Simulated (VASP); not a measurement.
Computed with HSE06 screened hybrid, VASP's PBE PAW potentials (set 64) (plane waves; VASP).

Input for VASP

### INCAR
```
LCHARG  =  .FALSE.
LMAXMIX  =  6   ! l cut-off of mixed one-centre charges
SYSTEM  =  HgS
PRECFOCK  =  Fast
ISYM  =  3
NELM  =  60
LASPH  =  .TRUE.   ! aspherical one-centre terms
LWAVE  =  .FALSE.
ALGO  =  Normal   ! blocked Davidson
ISMEAR  =  0   ! Gaussian
AEXX  =  0.25
HFSCREEN  =  0.2
LHFCALC  =  .TRUE.
PREC  =  Accurate
GGA  =  PE
SIGMA  =  0.05   ! width (eV)
ENCUT  =  520   ! plane-wave cut-off (eV)
EDIFF  =  1E-6   ! SCF stop (eV)
ISIF  =  2   ! forces and stress, cell fixed
LREAL  =  .FALSE.   ! projection in real space or not
```

POSCAR:
```
HgS
1
    0.0000000000     2.9390250475     2.9390250475
    2.9390250475     0.0000000000     2.9390250475
    2.9390250475     2.9390250475     0.0000000000
Hg S
1 1
Direct
  0.0000000000   0.0000000000   0.0000000000
  0.2500000000   0.2500000000   0.2500000000
```

File KPOINTS:
```
Regular mesh
0
gamma
  6 6 6
```

POTCAR, in this order: Hg S (PBE.64 set). Program: vasp_std. Read from the step before: WAVECAR.

The run wrote:

**OUTCAR**
```
 ion  position               nearest neighbor table
   1  0.000  0.000  0.000-   2 2.55   2 2.55   2 2.55   2 2.55
   2  0.250  0.250  0.250-   1 2.55   1 2.55   1 2.55   1 2.55
  LATTYP: Found a face centered cubic cell.
 ALAT       =     5.8780500950
 Subroutine PRICEL returns:
 Original cell was already a primitive cell.
 Subroutine GETGRP returns: Found 24 space group operations
The static configuration has the point symmetry T_d .
The dynamic configuration has the point symmetry T_d .
 Subroutine INISYM returns: Found 24 space group operations
 Subroutine IBZKPT returns following result:
 Found     16 irreducible k-points:

 Following reciprocal coordinates:
            Coordinates               Weight
  0.000000  0.000000  0.000000      1.000000
  0.166667  0.000000  0.000000      8.000000
  0.333333  0.000000  0.000000      8.000000
  0.500000  0.000000  0.000000      4.000000
  0.166667  0.166667  0.000000      6.000000
  0.333333  0.166667  0.000000     24.000000
  0.500000  0.166667  0.000000     24.000000
 -0.333333  0.166667  0.000000     24.000000
 -0.166667  0.166667  0.000000     12.000000
  0.333333  0.333333  0.000000      6.000000
  0.500000  0.333333  0.000000     24.000000
 -0.333333  0.333333  0.000000     12.000000
  0.500000  0.500000  0.000000      3.000000
  0.500000  0.333333  0.166667     24.000000
 -0.333333  0.333333  0.166667     24.000000
 -0.333333  0.500000  0.166667     12.000000
 Subroutine IBZKPT_HF returns following result:
   k-points           NKPTS =     16   k-points in BZ     NKDIM =    216   number of bands    NBANDS=     13
   number of dos      NEDOS =    301   number of ions     NIONS =      2
   total plane-waves  NPLWV =  32768
   dimension x,y,z NGX =    32 NGY =   32 NGZ =   32
   dimension x,y,z NGXF=    64 NGYF=   64 NGZF=   64
   ions per type =               1   1
   PREC   = accura    normal or accurate (medium, high low for compatibility)
...
```

**OSZICAR**
```
       N       E                     dE             d eps       ncg     rms          rms(c)
DAV:   1    -0.589620752920E+01   -0.58962E+01   -0.42128E-01   421   0.856E+00    0.243E+00
DAV:   2    -0.590050028522E+01   -0.42928E-02   -0.43871E-02   466   0.271E+00    0.132E+00
DAV:   3    -0.589902836216E+01    0.14719E-02   -0.48997E-03   476   0.926E-01    0.787E-01
DAV:   4    -0.589877740970E+01    0.25095E-03   -0.64662E-04   461   0.259E-01    0.468E-01
DAV:   5    -0.589872403884E+01    0.53371E-04   -0.90679E-05   441   0.837E-02    0.281E-01
DAV:   6    -0.589871097630E+01    0.13063E-04   -0.16586E-05   451   0.375E-02    0.168E-01
DAV:   7    -0.589870620205E+01    0.47743E-05   -0.29486E-06   436   0.172E-02    0.100E-01
DAV:   8    -0.589870498194E+01    0.12201E-05   -0.13101E-06   303   0.107E-02    0.602E-02
DAV:   9    -0.589870488654E+01    0.95395E-07   -0.68552E-07   278   0.758E-03
   1 F= -.58987049E+01 E0= -.58987049E+01  d E =-.810271E-11
```

OUTCAR:
```
------------------------ aborting loop because EDIFF is reached ----------------------------------------
  FORCE on cell =-STRESS in cart. coord.  units (eV):
  Direction    XX          YY          ZZ          XY          YZ          ZX
  --------------------------------------------------------------------------------------
  Total        0.5280336      0.5280336      0.5280336     -0.0000000      0.0000000     -0.0000000
  in kB       16.6621990     16.6621990     16.6621990     -0.0000000      0.0000000     -0.0000000
  external PRESSURE =      16.6621990 kB  Pullay stress =       0.0000000 kB
  volume of cell :       50.77
      direct lattice vectors                 reciprocal lattice vectors
     0.000000000  2.939025047  2.939025047    -0.170124443  0.170124443  0.170124443
     2.939025047  0.000000000  2.939025047     0.170124443 -0.170124443  0.170124443
     2.939025047  2.939025047  0.000000000     0.170124443  0.170124443 -0.170124443
  FREE ENERGIE OF THE ION-ELECTRON SYSTEM (eV)
  ---------------------------------------------------
  free  energy   TOTEN  =        -5.8987048865 eV

  energy  without entropy=       -5.8987048865  energy(sigma->0) =       -5.89870489

  exchange ACFDT corr.  =         0.00000000  see jH, gK, PRB 81, 115126
```
(Selected blocks of OUTCAR.)

File OUTCAR:
```
 val. band max:        1.4073465270   @ k =   0.0000   0.0000   0.0000

 cond. band min:       1.8335109505   @ k =   0.0000   0.0000   0.0000


 Fermi energy:         1.6288682499

 k-point     1 :       0.0000    0.0000    0.0000
  band No.  band energies     occupation
      1     -13.0447      2.00000
      2      -6.5761      2.00000
      3      -6.5761      2.00000
      4      -6.5761      2.00000
      5      -5.6785      2.00000
      6      -5.6785      2.00000
      7       1.4073      2.00000
      8       1.4073      2.00000
      9       1.4073      2.00000
     10       1.8335      0.00000
     11       8.5097      0.00000
     12       8.5097      0.00000
     13       8.5097      0.00000

 k-point     2 :       0.1667    0.0000    0.0000
  band No.  band energies     occupation
      1     -12.9063      2.00000
      2      -6.5131      2.00000
      3      -6.5131      2.00000
      4      -6.4918      2.00000
      5      -5.6810      2.00000
      6      -5.6810      2.00000
      7      -0.5458      2.00000
      8       1.1324      2.00000
      9       1.1324      2.00000
     10       3.2800      0.00000
     11       7.9833      0.00000
     12       8.8727      0.00000
     13       8.8727      0.00000

 k-point     3 :       0.3333    0.0000    0.0000
  band No.  band energies     occupation
      1     -12.6199      2.00000
      2      -6.4063      2.00000
      3      -6.4063      2.00000
      4      -6.0547      2.00000
      5      -5.6512      2.00000
      6      -5.6512      2.00000
      7      -2.8294      2.00000
      8       0.6163      2.00000
      9       0.6163      2.00000
     10       3.9323      0.00000
     11       8.5922      0.00000
     12       9.2542      0.00000
     13       9.2542      0.00000

 k-point     4 :       0.5000    0.0000    0.0000
  band No.  band energies     occupation
      1     -12.4725      2.00000
      2      -6.3674      2.00000
      3      -6.3674      2.00000
...
```

Unless said otherwise, spin-orbit coupling is left out, though it shifts the bands of the heavy elements here.

The compound is HgS in the zinc blende structure, metacinnabar; cinnabar is the stable form. This cell is one point of a volume scan, at 0.94 of the reference volume. The cell's shape comes from a PBE relaxation.
